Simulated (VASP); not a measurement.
These are PBEsol GGA, VASP's PBE PAW potentials (set 64) (plane waves; VASP 6.6.1) values and carry that method's errors.

A VASP calculation is set up with these files.

INCAR:
```
LASPH  =  .True.
LREAL  =  .False.   ! projection in real space or not
LMAXMIX  =  4
ISMEAR  =  0   ! Gaussian
ENCUT  =  400   ! plane-wave cut-off (eV)
SYSTEM  =  YTe
ICHARG  =  11   ! fixed density
GGA  =  PS   ! PBEsol
PREC  =  Accurate
ALGO  =  Normal   ! blocked Davidson
SIGMA  =  0.05   ! width (eV)
LORBIT  =  11   ! lm-projected
LCHARG  =  .False.
EDIFF  =  1E-7   ! SCF stop (eV)
NELM  =  100   ! most electronic steps
LWAVE  =  .False.
```

### POSCAR
```
YTe
1
    4.2768420993    -0.0000000000     0.0000000000
   -2.1384210497     3.7038539514     0.0000000000
    0.0000000000     0.0000000000     9.1418074839
Y Te
2 2
Direct
  0.3333330000   0.6666670000   0.0269182565
  0.6666670000   0.3333330000   0.5269182565
  0.3333330000   0.6666670000   0.3480817435
  0.6666670000   0.3333330000   0.8480817435
```

KPOINTS:
```
k-points along high-symmetry lines
10
Line-mode
Reciprocal
  0.000000   0.000000   0.000000 ! GAMMA
  0.500000   0.000000   0.000000 ! M

  0.500000   0.000000   0.000000 ! M
  0.333333   0.333333   0.000000 ! K

  0.333333   0.333333   0.000000 ! K
  0.000000   0.000000   0.000000 ! GAMMA

  0.000000   0.000000   0.000000 ! GAMMA
  0.000000   0.000000   0.500000 ! A

  0.000000   0.000000   0.500000 ! A
  0.500000   0.000000   0.500000 ! L

  0.500000   0.000000   0.500000 ! L
  0.333333   0.333333   0.500000 ! H

  0.333333   0.333333   0.500000 ! H
  0.000000   0.000000   0.500000 ! A

  0.500000   0.000000   0.500000 ! L
  0.500000   0.000000   0.000000 ! M

  0.333333   0.333333   0.500000 ! H
  0.333333   0.333333   0.000000 ! K
```

POTCAR, in this order: Y_sv Te (PBE.64 set). Program: vasp_std. Read from the step before: CHGCAR.

The run wrote:

OSZICAR:
```
       N       E                     dE             d eps       ncg     rms          rms(c)
DAV:   1     0.157938594047E+03    0.15794E+03   -0.13949E+04  3980   0.118E+03
DAV:   2    -0.641976782406E+01   -0.16436E+03   -0.15955E+03  4349   0.278E+02
DAV:   3    -0.224560999110E+02   -0.16036E+02   -0.15803E+02  6545   0.576E+01
DAV:   4    -0.236393649833E+02   -0.11833E+01   -0.11764E+01  6155   0.154E+01
DAV:   5    -0.236706865413E+02   -0.31322E-01   -0.31295E-01  5735   0.237E+00
DAV:   6    -0.236715412252E+02   -0.85468E-03   -0.85454E-03  5525   0.363E-01
DAV:   7    -0.236715665427E+02   -0.25318E-04   -0.25317E-04  5785   0.635E-02
DAV:   8    -0.236715675381E+02   -0.99536E-06   -0.99485E-06  5474   0.104E-02
DAV:   9    -0.236715675653E+02   -0.27238E-07   -0.27633E-07  3865   0.176E-03
   1 F= -.23671568E+02 E0= -.23668940E+02  d E =-.525496E-02
```

### OUTCAR
```
 val. band max:        4.3499765373   @ k =   0.4074   0.1852   0.0000

 cond. band min:       4.3736906346   @ k =   0.0000   0.0000   0.2778



 k-point     1 :       0.0000    0.0000    0.0000
  band No.  band energies     occupation
      1     -39.1664      2.00000
      2     -39.1657      2.00000
      3     -19.2634      2.00000
      4     -19.2200      2.00000
      5     -19.1635      2.00000
      6     -19.1635      2.00000
      7     -19.1605      2.00000
      8     -19.1605      2.00000
      9      -7.8042      2.00000
     10      -7.3777      2.00000
     11      -0.6925      2.00000
     12       0.4282      2.00000
     13       1.8403      2.00000
     14       1.8403      2.00000
     15       2.1829      2.00000
     16       2.1829      2.00000
     17       4.0605      2.00000
     18       4.6134      0.00000
     19       5.3182      0.00000
     20       5.3182      0.00000
     21       5.9014      0.00000

 k-point     2 :       0.0556    0.0000    0.0000
  band No.  band energies     occupation
      1     -39.1663      2.00000
      2     -39.1656      2.00000
      3     -19.2627      2.00000
      4     -19.2197      2.00000
      5     -19.1662      2.00000
      6     -19.1642      2.00000
      7     -19.1634      2.00000
      8     -19.1611      2.00000
      9      -7.7884      2.00000
     10      -7.3677      2.00000
     11      -0.6622      2.00000
     12       0.4428      2.00000
     13       1.7282      2.00000
     14       1.8307      2.00000
     15       2.0879      2.00000
     16       2.1772      2.00000
     17       4.1702      2.00000
     18       4.5887      0.00000
     19       5.2448      0.00000
     20       5.3214      0.00000
     21       5.8874      0.00000

 k-point     3 :       0.1111    0.0000    0.0000
  band No.  band energies     occupation
      1     -39.1659      2.00000
      2     -39.1652      2.00000
      3     -19.2605      2.00000
      4     -19.2191      2.00000
...
```

The density is held fixed in this step, so its total energy and stress have no physical meaning. Unless said otherwise, spin-orbit coupling is left out, though it shifts the bands of the heavy elements here.

The result is a metal: band 18 is empty at Γ but filled at M. The "val. band max" and "cond. band min" in the log are only the highest filled and lowest empty levels at the sampled k-points, so their difference is no band gap.

The structure was generated: YTe was put into the wurtzite type (P6_3mc), which need not be its known phase. It was relaxed first, which changed the volume by -33 %.
